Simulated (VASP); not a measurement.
Crystal: ZnCd2SeS2.

```xyz
6
Lattice="4.5184 0.0000 0.0000 0.0000 4.5184 0.0000 0.0000 0.0000 6.0721" Properties=species:S:1:pos:R:3 pbc="T T T"
Zn    0.0000    0.0000    3.0361
Cd    0.0000    2.2592    0.0000
Cd    2.2592    0.0000    0.0000
Se    0.0000    0.0000    0.0000
S     2.2592    2.2592    1.6187
S     2.2592    2.2592    4.4534
```

The cell was built by a generator and needn't be a form met in nature.

```yaml
Program: VASP 6.6.1
Task: relaxation of cell and atoms
Functional: PBE
Potentials_or_basis: VASP PAW PBE potentials, release 64 (Zn, Cd, Se, S)
Cutoff: 520 eV
k_mesh: 3 × 3 × 3
Occupations: gaussian, width 0.15 eV
Spin: no spin polarisation
```

At the start: pressure 23.2 GPa; volume 20.66 Å³/atom.

Problem. How do energy, volume and symmetry change on relaxing?

Solution. Over 19 steps the energy falls by 658.1 meV/atom and the volume is 24.97 Å³/atom (+20.9 %); space group P4/mmm (No. 123, to 0.05 Å).

The path:
```
step  energy change (eV)  largest force (eV/Å)  pressure (GPa)  volume (Å³)
   1              0.0000                0.9451           23.20       123.97
   2             -2.7702                0.0463           -5.64       183.80
   3             -3.0952                0.0277           -1.99       162.32
   4             -3.0981                0.0146           -2.24       164.01
   5             -3.4524                0.1038           -1.67       157.81
   6             -3.5989                0.2069           -0.66       152.82
   7             -3.7866                1.0190            1.11       142.27
   8              1.6271                4.3005           31.26       118.81
   9             -3.8003                0.9603            1.45       141.39
  10             -3.8058                0.7943            2.39       139.35
  11             -3.8096                0.8497            1.96       140.08
  12             -3.7993                0.4382            2.13       144.97
  13             -3.8665                0.4157            1.52       142.53
  14             -3.9376                0.2934           -0.08       149.36
  15             -3.9396                0.2707           -0.67       151.18
  16             -3.9397                0.2923           -0.36       150.71
  17             -3.9397                0.2788           -0.59       150.93
  18             -3.9482                0.1672            0.06       149.61
  19             -3.9485                0.0782           -0.18       149.82
```

Final structure:
```
CELL_PARAMETERS angstrom
5.47882 0.00000 0.00000
0.00000 5.47882 0.00000
0.00000 0.00000 4.99114
ATOMIC_POSITIONS crystal
Zn 0.00000 0.00000 0.50000
Cd 0.00000 0.50000 0.00000
Cd 0.50000 0.00000 0.00000
Se 0.00000 0.00000 0.00000
S 0.50000 0.50000 0.29099
S 0.50000 0.50000 0.70901
```

Caveat: the k mesh is coarse (spacing up to 0.46 Å⁻¹), so the values aren't converged; the volume moved by over 15 % at a fixed basis, so the end points are rough; the relaxation stopped at a loose force limit of 0.08 eV/Å, so its end isn't a converged minimum.

Run time: the PBE cell relaxation behind this (6 atoms in its input) took 1.7 min of wall time on one MPI rank of Intel Xeon 6975P-C (Granite Rapids). The command was `mpirun -np 1 vasp_std > vasp.out`. The host was shared with other jobs, which can slow a run.
